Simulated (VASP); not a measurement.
## PbSe (Clausthalite) under strain

Aim: follow the gap and pressure of PbSe (Clausthalite) through compression, expansion and shear. All runs use r2SCAN. Left out of this account: 1 further run (fields: a reference on another mesh). The start is a cell from a database of measured crystal structures.

Program: VASP 6.6.1. Level of theory: r2SCAN; plane waves and PAW (Pb_d, Se). Results are calculated unless marked as measured.

Report form: the programs' logs are mostly left out.

### 1. Starting point

Symmetry: Fm-3m, No. 225, cubic system. The conventional cell has a = 6.121 Å, b = 6.121 Å, c = 6.121 Å, α = 90.00°, β = 90.00°, γ = 90.00°. Nearest to Pb lie 6 Se at 3.06 Å. Nearest to Se lie 6 Pb at 3.06 Å. Farther neighbours and most contacts between anions are not listed.

### 2. Bands, cell as listed

Levels along the symmetry lines show where the bands peak and cross; KPOINTS_OPT computes them in the converged potential. r2SCAN adds the kinetic-energy density, costs more than a GGA and is run with LASPH.

The input, INCAR:

```
SYSTEM = PbSe
PREC = Accurate
ENCUT = 400
EDIFF = 1E-06
NELM = 100
ISMEAR = -1
SIGMA = 0.05
LREAL = .FALSE.
ALGO = Normal
METAGGA = R2SCAN
LASPH = .TRUE.
NBANDS = 22
LORBIT = 11
LWAVE = .FALSE.
LCHARG = .FALSE.
KPAR = 2
```

The input, POSCAR:

```
PbSe
1.0
    0.0000000000      3.0606500000      3.0606500000
    3.0606500000      0.0000000000      3.0606500000
    3.0606500000      3.0606500000      0.0000000000
Pb Se
1 1
Direct
    0.0000000000      0.0000000000      0.0000000000
    0.5000000000      0.5000000000      0.5000000000
```

The input, KPOINTS:

```
Automatic mesh
0
Gamma
7 7 7
0 0 0
```

The input, KPOINTS_OPT:

```
Line mode
16
Line-mode
Reciprocal
  0.00000000   0.00000000   0.00000000 GAMMA
  0.50000000   0.00000000   0.50000000 X

  0.50000000   0.00000000   0.50000000 X
  0.50000000   0.25000000   0.75000000 W

  0.50000000   0.25000000   0.75000000 W
  0.37500000   0.37500000   0.75000000 K

  0.37500000   0.37500000   0.75000000 K
  0.00000000   0.00000000   0.00000000 GAMMA

  0.00000000   0.00000000   0.00000000 GAMMA
  0.50000000   0.50000000   0.50000000 L

  0.50000000   0.50000000   0.50000000 L
  0.62500000   0.25000000   0.62500000 U

  0.62500000   0.25000000   0.62500000 U
  0.50000000   0.25000000   0.75000000 W

  0.50000000   0.25000000   0.75000000 W
  0.50000000   0.50000000   0.50000000 L

  0.50000000   0.50000000   0.50000000 L
  0.37500000   0.37500000   0.75000000 K

  0.62500000   0.25000000   0.62500000 U
  0.50000000   0.00000000   0.50000000 X
```

Potentials, in the order of the species: Pb_d and Se (PBE family, release 64).

The run is started by

```console
$ mpirun -np 2 vasp_std
```

Wall time 2.2 min (2 MPI ranks of Intel Xeon Platinum 8259CL at 2.50GHz (Skylake/Cascade Lake), shared host); peak memory 0.34 GiB; 4.4 min of CPU time.

Spin-orbit coupling is off here; with elements this heavy it splits and shifts levels by tenths of an eV or more. The PAW data sets were made with PBE, which is usual practice but a small mismatch for other functionals.

Numbers from this step:

* SCF cycles: 13
* electrons: 20
* bands: 22
* irreducible k-points: 20
* symmetry operations: 48
* free energy (TOTEN): -71.9309 eV
* Fermi energy: 5.246 eV
* pressure: 1.451 GPa
* metallic: no
* least gap on mesh and path: 0.5789 eV
* least direct gap on mesh and path: 0.5789 eV
* valence top at k: 0.5, 0.5, 0.5
* conduction bottom at k: 0.5, 0.5, 0.5
* least direct gap at k: 0.5, 0.5, 0.5

Electronic bands along the path, in eV, zero at the valence-band top; v1 is the highest filled band, c1 the lowest empty one:

```tsv
point	v4	v3	v2	v1	c1	c2	c3	c4
Γ	-6.36	-2.03	-2.03	-2.03	5.04	5.04	5.04	6.95
0.53 of the way	-7.60	-2.83	-2.83	-2.00	2.93	4.79	5.15	5.15
X	-7.55	-5.16	-3.40	-3.40	4.02	5.99	5.99	6.47
0.53 of the way	-7.97	-4.92	-3.77	-2.23	3.95	4.49	6.07	6.62
W	-8.24	-4.40	-4.40	-0.89	2.16	5.30	5.30	8.19
0.47 of the way	-8.25	-4.64	-3.82	-1.42	2.72	4.82	5.66	7.08
K	-8.26	-4.75	-2.88	-2.47	3.69	4.29	5.82	6.23
0.47 of the way	-8.12	-3.17	-1.53	-0.44	1.44	2.32	4.54	7.73
Γ	-6.36	-2.03	-2.03	-2.03	5.04	5.04	5.04	6.95
0.47 of the way	-7.62	-1.89	-1.89	-1.16	2.62	3.31	3.31	6.88
L	-9.07	-1.61	-1.61	0.00	0.58	1.91	1.91	9.08
0.47 of the way	-8.84	-3.16	-2.11	-1.29	1.94	2.73	4.00	8.02
U	-8.26	-4.75	-2.88	-2.47	3.69	4.29	5.82	6.23
0.47 of the way	-8.25	-4.67	-3.71	-1.55	2.86	4.74	5.70	6.91
W	-8.24	-4.40	-4.40	-0.89	2.16	5.30	5.30	8.19
0.47 of the way	-8.68	-3.50	-3.14	-0.90	1.71	3.89	4.55	8.02
L	-9.07	-1.61	-1.61	0.00	0.58	1.91	1.91	9.08
0.53 of the way	-8.77	-3.45	-2.22	-1.48	2.21	2.93	4.35	7.78
K	-8.26	-4.75	-2.88	-2.47	3.69	4.29	5.82	6.23
jump to U	-8.26	-4.75	-2.88	-2.47	3.69	4.29	5.82	6.23
0.53 of the way	-7.77	-5.07	-3.28	-3.16	4.16	5.50	5.73	6.31
X	-7.55	-5.16	-3.40	-3.40	4.02	5.99	5.99	6.47
```

Of the projections kept (Pb, Se), the largest for each band there; the rest of the weight can lie on other orbitals:

```tsv
point	v4	v3	v2	v1	c1	c2	c3	c4
Γ	Pb 0.69	Se 0.86	Se 0.86	Se 0.86	Pb 0.84	Pb 0.84	Pb 0.84	Se 0.53
X	Pb 0.93	Se 0.66	Se 0.75	Se 0.75	Pb 0.55	Pb 0.61	Pb 0.61	Se 0.65
W	Pb 0.94	Se 0.69	Se 0.69	Se 0.81	Pb 0.86	Se 0.68	Se 0.68	Pb 0.74
K	Pb 0.93	Se 0.68	Se 0.78	Se 0.61	Se 0.53	Pb 0.65	Se 0.66	Pb 0.75
Γ	Pb 0.69	Se 0.86	Se 0.86	Se 0.86	Pb 0.84	Pb 0.84	Pb 0.84	Se 0.53
L	Pb 0.89	Se 0.94	Se 0.94	Se 0.61	Pb 0.70	Pb 0.91	Pb 0.91	Se 0.72
```

The gap is 0.58 eV, direct at L.

### 3. Bands, volume times 1.04

The cell is expanded evenly, with fractional positions held.

INCAR is that of step 2.

The input, POSCAR:

```
PbSe
1.0
    0.0000000000      3.1009263293      3.1009263293
    3.1009263293      0.0000000000      3.1009263293
    3.1009263293      3.1009263293      0.0000000000
Pb Se
1 1
Direct
    0.0000000000      0.0000000000      0.0000000000
    0.5000000000      0.5000000000      0.5000000000
```

KPOINTS is that of step 2.

KPOINTS_OPT is that of step 2.

The run is started by

```console
$ mpirun -np 2 vasp_std
```

It took 3.1 min on 2 MPI ranks; peak memory 0.38 GiB; 6.1 min of CPU time.

Numbers from this step:

```yaml
scf_cycles: 14
free_energy_toten: -71.9375 eV
fermi_energy: 4.791 eV
pressure: -0.6296 GPa
least_gap_on_mesh_and_path: 0.7074 eV
least_direct_gap_on_mesh_and_path: 0.7074 eV
```

Electronic bands along the path, in eV, zero at the valence-band top; v1 is the highest filled band, c1 the lowest empty one:

```tsv
point	v4	v3	v2	v1	c1	c2	c3	c4
Γ	-6.39	-1.81	-1.81	-1.81	4.98	4.98	4.98	7.07
0.47 of the way	-7.37	-2.43	-2.43	-1.27	2.45	5.00	5.00	5.20
X	-7.45	-4.79	-3.11	-3.11	4.22	5.87	5.87	6.33
0.47 of the way	-7.75	-4.61	-3.38	-2.25	4.28	4.53	6.05	6.37
W	-8.06	-4.06	-4.06	-0.77	2.23	5.31	5.31	8.15
0.47 of the way	-8.06	-4.29	-3.52	-1.27	2.76	4.85	5.61	7.07
K	-8.08	-4.39	-2.61	-2.27	3.71	4.27	5.75	6.30
0.47 of the way	-7.96	-2.89	-1.34	-0.39	1.53	2.42	4.58	7.72
Γ	-6.39	-1.81	-1.81	-1.81	4.98	4.98	4.98	7.07
0.47 of the way	-7.50	-1.67	-1.67	-1.05	2.66	3.37	3.37	6.98
L	-8.81	-1.42	-1.42	0.00	0.71	2.03	2.03	9.06
0.47 of the way	-8.59	-2.89	-1.89	-1.17	2.01	2.80	3.99	8.07
U	-8.08	-4.39	-2.61	-2.27	3.71	4.27	5.75	6.30
0.53 of the way	-8.06	-4.29	-3.52	-1.27	2.76	4.85	5.61	7.07
W	-8.06	-4.06	-4.06	-0.77	2.23	5.31	5.31	8.15
0.53 of the way	-8.53	-2.97	-2.59	-0.78	1.70	3.53	4.20	8.15
L	-8.81	-1.42	-1.42	0.00	0.71	2.03	2.03	9.06
0.53 of the way	-8.53	-3.17	-1.99	-1.35	2.26	2.99	4.32	7.84
K	-8.08	-4.39	-2.61	-2.27	3.71	4.27	5.75	6.30
jump to U	-8.08	-4.39	-2.61	-2.27	3.71	4.27	5.75	6.30
0.47 of the way	-7.69	-4.67	-2.96	-2.84	4.31	5.29	5.65	6.15
X	-7.45	-4.79	-3.11	-3.11	4.22	5.87	5.87	6.33
```

Of the projections kept (Pb, Se), the largest for each band there; the rest of the weight can lie on other orbitals:

```tsv
point	v4	v3	v2	v1	c1	c2	c3	c4
Γ	Pb 0.70	Se 0.87	Se 0.87	Se 0.87	Pb 0.84	Pb 0.84	Pb 0.84	Se 0.53
X	Pb 0.93	Se 0.67	Se 0.76	Se 0.76	Pb 0.55	Pb 0.61	Pb 0.61	Se 0.64
W	Pb 0.95	Se 0.70	Se 0.70	Se 0.83	Pb 0.87	Se 0.66	Se 0.66	Pb 0.76
K	Pb 0.94	Se 0.68	Se 0.79	Se 0.63	Se 0.51	Pb 0.66	Se 0.64	Pb 0.75
Γ	Pb 0.70	Se 0.87	Se 0.87	Se 0.87	Pb 0.84	Pb 0.84	Pb 0.84	Se 0.53
L	Pb 0.90	Se 0.95	Se 0.95	Se 0.63	Pb 0.71	Pb 0.92	Pb 0.92	Se 0.72
```

The gap is 0.71 eV, direct at L. That is +0.13 eV from the cell as listed. The pressure is -0.63 GPa.

### 4. Bands, volume times 1.08

INCAR is that of step 3.

The input, POSCAR:

```
PbSe
1.0
    0.0000000000      3.1401827287      3.1401827287
    3.1401827287      0.0000000000      3.1401827287
    3.1401827287      3.1401827287      0.0000000000
Pb Se
1 1
Direct
    0.0000000000      0.0000000000      0.0000000000
    0.5000000000      0.5000000000      0.5000000000
```

KPOINTS is that of step 3.

KPOINTS_OPT is that of step 3.

The run is started by

```console
$ mpirun -np 2 vasp_std
```

Wall time 3.2 min (2 MPI ranks); peak memory 0.32 GiB.

This step gave:

| Property | Result |
| --- | --- |
| free energy (TOTEN) | -71.9170 eV |
| Fermi energy | 4.374 eV |
| pressure | -2.331 GPa |
| least gap on mesh and path | 0.8166 eV |
| least direct gap on mesh and path | 0.8166 eV |

Electronic bands along the path, in eV, zero at the valence-band top; v1 is the highest filled band, c1 the lowest empty one:

```tsv
point	v4	v3	v2	v1	c1	c2	c3	c4
Γ	-6.43	-1.61	-1.61	-1.61	4.92	4.92	4.92	7.18
0.53 of the way	-7.40	-2.33	-2.33	-1.66	2.93	5.05	5.05	5.13
X	-7.37	-4.45	-2.84	-2.84	4.39	5.75	5.75	6.19
0.47 of the way	-7.63	-4.28	-3.11	-2.05	4.23	4.65	5.94	6.29
W	-7.91	-3.75	-3.75	-0.67	2.28	5.29	5.29	8.11
0.47 of the way	-7.91	-3.98	-3.24	-1.13	2.78	4.85	5.55	7.06
K	-7.92	-4.07	-2.37	-2.09	3.70	4.25	5.66	6.36
0.47 of the way	-7.82	-2.63	-1.16	-0.34	1.61	2.49	4.59	7.71
Γ	-6.43	-1.61	-1.61	-1.61	4.92	4.92	4.92	7.18
0.47 of the way	-7.41	-1.48	-1.48	-0.95	2.69	3.41	3.41	7.05
L	-8.59	-1.25	-1.25	0.00	0.82	2.13	2.13	9.03
0.47 of the way	-8.39	-2.65	-1.69	-1.06	2.06	2.86	3.96	8.11
U	-7.92	-4.07	-2.37	-2.09	3.70	4.25	5.66	6.36
0.53 of the way	-7.91	-3.98	-3.24	-1.13	2.78	4.85	5.55	7.06
W	-7.91	-3.75	-3.75	-0.67	2.28	5.29	5.29	8.11
0.47 of the way	-8.26	-2.95	-2.65	-0.70	1.89	3.90	4.47	8.10
L	-8.59	-1.25	-1.25	0.00	0.82	2.13	2.13	9.03
0.53 of the way	-8.33	-2.91	-1.79	-1.23	2.30	3.04	4.29	7.88
K	-7.92	-4.07	-2.37	-2.09	3.70	4.25	5.66	6.36
jump to U	-7.92	-4.07	-2.37	-2.09	3.70	4.25	5.66	6.36
0.53 of the way	-7.53	-4.37	-2.74	-2.66	4.44	5.32	5.60	6.06
X	-7.37	-4.45	-2.84	-2.84	4.39	5.75	5.75	6.19
```

Of the projections kept (Pb, Se), the largest for each band there; the rest of the weight can lie on other orbitals:

```tsv
point	v4	v3	v2	v1	c1	c2	c3	c4
Γ	Pb 0.72	Se 0.87	Se 0.87	Se 0.87	Pb 0.84	Pb 0.84	Pb 0.84	Se 0.53
X	Pb 0.94	Se 0.67	Se 0.76	Se 0.76	Pb 0.55	Pb 0.62	Pb 0.62	Se 0.63
W	Pb 0.96	Se 0.70	Se 0.70	Se 0.84	Pb 0.88	Se 0.64	Se 0.64	Pb 0.77
K	Pb 0.95	Se 0.69	Se 0.79	Se 0.65	Pb 0.50	Pb 0.66	Se 0.63	Pb 0.74
Γ	Pb 0.72	Se 0.87	Se 0.87	Se 0.87	Pb 0.84	Pb 0.84	Pb 0.84	Se 0.53
L	Pb 0.91	Se 0.95	Se 0.95	Se 0.65	Pb 0.72	Pb 0.93	Pb 0.93	Se 0.73
```

The gap is 0.82 eV, direct at L. That is +0.24 eV from the cell as listed. The pressure is -2.33 GPa.

### 5. Bands, sheared, principal strains -1.6, -0.4, +2.0 %

The cell is sheared at fixed volume, which lowers its symmetry.

INCAR is that of step 4.

The input, POSCAR:

```
PbSe
1.0
    0.0133600000      3.0477060000      2.9932270000
    3.0574300000     -0.0446390000      3.0512260000
    3.0498920000      3.0981660000     -0.0371010000
Pb Se
1 1
Direct
    0.0000000000      0.0000000000      0.0000000000
    0.5000000000      0.5000000000      0.5000000000
```

KPOINTS is that of step 4.

The input, KPOINTS_OPT:

```
Line mode
16
Line-mode
Reciprocal
  0.00000000   0.50000000   0.00000000 X
  0.00000000   0.00000000   0.00000000 GAMMA

  0.00000000   0.00000000   0.00000000 GAMMA
  0.00000000   0.00000000   0.50000000 Y

  0.00000000   0.50000000   0.50000000 L
  0.00000000   0.00000000   0.00000000 GAMMA

  0.00000000   0.00000000   0.00000000 GAMMA
  0.50000000   0.00000000   0.00000000 Z

  0.50000000   0.50000000   0.00000000 N
  0.00000000   0.00000000   0.00000000 GAMMA

  0.00000000   0.00000000   0.00000000 GAMMA
  0.50000000   0.00000000   0.50000000 M

  0.50000000   0.50000000   0.50000000 R
  0.00000000   0.00000000   0.00000000 GAMMA
```

The run is started by

```console
$ mpirun -np 2 vasp_std
```

Elapsed: 4.6 min, on 2 MPI ranks; peak memory 0.64 GiB; 9.2 min of CPU time.

The path and its labels are those of the sheared lattice, so a letter need not mean the same point as in the unstrained cell.

Numbers from this step:

| Quantity | Value |
| --- | --- |
| SCF cycles | 13 |
| irreducible k-points | 172 |
| symmetry operations | 2 |
| free energy (TOTEN) | -71.9234 eV |
| Fermi energy | 5.227 eV |
| pressure | 1.481 GPa |
| least gap on mesh and path | 0.3783 eV |
| least direct gap on mesh and path | 0.5409 eV |
| valence top at k | 0, 0.5, 0 |
| conduction bottom at k | 0.5, 0, 0 |

The electronic bands at the labelled points (eV, zero at the valence-band top; v1 is the highest filled band, c1 the lowest empty one):

```tsv
point	v4	v3	v2	v1	c1	c2	c3	c4
X	-9.22	-1.68	-1.61	0.00	0.58	1.87	1.99	8.96
0.53 of the way	-7.75	-1.99	-1.85	-1.26	2.58	3.21	3.39	6.82
Γ	-6.45	-2.25	-2.16	-1.95	4.69	5.05	5.12	6.65
0.47 of the way	-7.74	-2.02	-1.84	-1.25	2.57	3.20	3.36	6.81
Y	-9.20	-1.69	-1.63	-0.03	0.55	1.86	1.94	8.96
jump to L	-7.67	-5.25	-3.67	-3.31	3.93	5.66	6.10	6.45
0.47 of the way	-7.72	-3.08	-2.74	-2.04	2.86	4.70	4.82	5.23
Γ	-6.45	-2.25	-2.16	-1.95	4.69	5.05	5.12	6.65
0.53 of the way	-7.93	-2.03	-1.94	-1.07	2.05	2.82	2.96	6.94
Z	-9.09	-1.79	-1.71	-0.17	0.38	1.66	1.79	9.04
jump to N	-7.67	-5.26	-3.58	-3.41	3.91	5.62	6.06	6.51
0.47 of the way	-7.74	-2.99	-2.83	-2.01	2.86	4.68	4.82	5.19
Γ	-6.45	-2.25	-2.16	-1.95	4.69	5.05	5.12	6.65
0.53 of the way	-7.60	-2.96	-2.89	-2.20	2.80	4.73	5.17	5.21
M	-7.58	-5.22	-3.50	-3.42	3.98	5.88	5.95	6.32
jump to R	-9.12	-1.78	-1.68	-0.13	0.42	1.70	1.86	9.02
0.47 of the way	-7.95	-2.02	-1.90	-1.07	2.07	2.85	3.00	6.95
Γ	-6.45	-2.25	-2.16	-1.95	4.69	5.05	5.12	6.65
```

Of the projections kept (Pb, Se), the largest for each band there; the rest of the weight can lie on other orbitals:

```tsv
point	v4	v3	v2	v1	c1	c2	c3	c4
X	Pb 0.88	Se 0.95	Se 0.95	Se 0.61	Pb 0.69	Pb 0.91	Pb 0.91	Se 0.71
Γ	Pb 0.69	Se 0.85	Se 0.86	Se 0.88	Pb 0.86	Pb 0.84	Pb 0.83	Se 0.53
Y	Pb 0.88	Se 0.94	Se 0.95	Se 0.61	Pb 0.70	Pb 0.91	Pb 0.91	Se 0.71
L	Pb 0.93	Se 0.66	Se 0.74	Se 0.76	Pb 0.55	Pb 0.62	Pb 0.60	Se 0.65
Γ	Pb 0.69	Se 0.85	Se 0.86	Se 0.88	Pb 0.86	Pb 0.84	Pb 0.83	Se 0.53
Z	Pb 0.89	Se 0.94	Se 0.94	Se 0.61	Pb 0.71	Pb 0.91	Pb 0.91	Se 0.73
```

The gap is 0.38 eV, indirect. That is -0.20 eV from the cell as listed. The pressure is 1.48 GPa, and the symmetry operations fall from 48 to 2.

### 6. Bands, volume times 0.96

The cell is compressed evenly, with fractional positions held.

INCAR is that of step 5.

The input, POSCAR:

```
PbSe
1.0
    0.0000000000      3.0192847941      3.0192847941
    3.0192847941      0.0000000000      3.0192847941
    3.0192847941      3.0192847941      0.0000000000
Pb Se
1 1
Direct
    0.0000000000      0.0000000000      0.0000000000
    0.5000000000      0.5000000000      0.5000000000
```

KPOINTS is that of step 5.

The input, KPOINTS_OPT:

```
Line mode
16
Line-mode
Reciprocal
  0.00000000   0.00000000   0.00000000 GAMMA
  0.50000000   0.00000000   0.50000000 X

  0.50000000   0.00000000   0.50000000 X
  0.50000000   0.25000000   0.75000000 W

  0.50000000   0.25000000   0.75000000 W
  0.37500000   0.37500000   0.75000000 K

  0.37500000   0.37500000   0.75000000 K
  0.00000000   0.00000000   0.00000000 GAMMA

  0.00000000   0.00000000   0.00000000 GAMMA
  0.50000000   0.50000000   0.50000000 L

  0.50000000   0.50000000   0.50000000 L
  0.62500000   0.25000000   0.62500000 U

  0.62500000   0.25000000   0.62500000 U
  0.50000000   0.25000000   0.75000000 W

  0.50000000   0.25000000   0.75000000 W
  0.50000000   0.50000000   0.50000000 L

  0.50000000   0.50000000   0.50000000 L
  0.37500000   0.37500000   0.75000000 K

  0.62500000   0.25000000   0.62500000 U
  0.50000000   0.00000000   0.50000000 X
```

The run is started by

```console
$ mpirun -np 2 vasp_std
```

Wall time 2.1 min (2 MPI ranks); peak memory 0.33 GiB; 4.1 min of CPU time.

This step gave:

- irreducible k-points: 20
- symmetry operations: 48
- free energy (TOTEN): -71.8911 eV
- Fermi energy: 5.743 eV
- pressure: 4.021 GPa
- least gap on mesh and path: 0.4282 eV
- least direct gap on mesh and path: 0.4282 eV
- valence top at k: 0.5, 0.5, 0.5
- conduction bottom at k: 0.5, 0.5, 0.5

The electronic bands at the labelled points (eV, zero at the valence-band top; v1 is the highest filled band, c1 the lowest empty one):

```tsv
point	v4	v3	v2	v1	c1	c2	c3	c4
Γ	-6.33	-2.29	-2.29	-2.29	5.08	5.08	5.08	6.81
0.53 of the way	-7.73	-3.13	-3.13	-2.20	2.93	4.58	5.19	5.19
X	-7.68	-5.57	-3.72	-3.72	3.79	6.11	6.11	6.62
0.47 of the way	-8.08	-5.38	-4.03	-2.71	4.21	4.35	6.26	6.57
W	-8.46	-4.77	-4.77	-1.01	2.08	5.27	5.27	8.24
0.47 of the way	-8.47	-5.03	-4.16	-1.58	2.67	4.76	5.69	7.10
K	-8.49	-5.14	-3.17	-2.69	3.66	4.30	5.88	6.16
0.53 of the way	-8.05	-3.23	-1.75	-0.63	1.59	2.40	4.43	7.41
Γ	-6.33	-2.29	-2.29	-2.29	5.08	5.08	5.08	6.81
0.53 of the way	-8.07	-2.08	-2.08	-1.08	2.18	2.93	2.93	6.94
L	-9.38	-1.83	-1.83	0.00	0.43	1.76	1.76	9.10
0.53 of the way	-9.05	-3.76	-2.48	-1.62	2.14	2.85	4.37	7.71
U	-8.49	-5.14	-3.17	-2.69	3.66	4.30	5.88	6.16
0.53 of the way	-8.47	-5.03	-4.16	-1.58	2.67	4.76	5.69	7.10
W	-8.46	-4.77	-4.77	-1.01	2.08	5.27	5.27	8.24
0.47 of the way	-8.96	-3.82	-3.43	-1.03	1.59	3.87	4.57	7.97
L	-9.38	-1.83	-1.83	0.00	0.43	1.76	1.76	9.10
0.53 of the way	-9.05	-3.76	-2.48	-1.62	2.14	2.85	4.37	7.71
K	-8.49	-5.14	-3.17	-2.69	3.66	4.30	5.88	6.16
jump to U	-8.49	-5.14	-3.17	-2.69	3.66	4.30	5.88	6.16
0.47 of the way	-7.99	-5.45	-3.56	-3.37	4.00	5.44	5.76	6.38
X	-7.68	-5.57	-3.72	-3.72	3.79	6.11	6.11	6.62
```

Of the projections kept (Pb, Se), the largest for each band there; the rest of the weight can lie on other orbitals:

```tsv
point	v4	v3	v2	v1	c1	c2	c3	c4
Γ	Pb 0.68	Se 0.86	Se 0.86	Se 0.86	Pb 0.85	Pb 0.85	Pb 0.85	Se 0.53
X	Pb 0.92	Se 0.66	Se 0.75	Se 0.75	Pb 0.55	Pb 0.61	Pb 0.61	Se 0.66
W	Pb 0.94	Se 0.69	Se 0.69	Se 0.80	Pb 0.86	Se 0.70	Se 0.70	Pb 0.73
K	Pb 0.92	Se 0.67	Se 0.78	Se 0.60	Se 0.55	Pb 0.65	Se 0.67	Pb 0.75
Γ	Pb 0.68	Se 0.86	Se 0.86	Se 0.86	Pb 0.85	Pb 0.85	Pb 0.85	Se 0.53
L	Pb 0.87	Se 0.94	Se 0.94	Se 0.59	Pb 0.68	Pb 0.90	Pb 0.90	Se 0.72
```

The gap is 0.43 eV, direct at L. That is -0.15 eV from the cell as listed. The pressure is 4.02 GPa.

[end of part 1 of 2]

[Lines on the potential files, build, host, timing and source positions are cut from VASP's logs without a mark.]

[Logs are printed without paths, hosts, clocks, repeated set-up lines and the standing remarks that a program may print on its own settings, such as how far it seeks lower states.]

[Hosts, paths, dates, database ids (printed as entryN), source tags and the programs' standing remarks are cut or masked in the printed files.]

[A measured line is paired with the nearest computed mode of its activity, which favours agreement.]

[In band tables of VASP the shares of atoms and orbitals are scaled to a sum of 1 inside the atoms' spheres.]
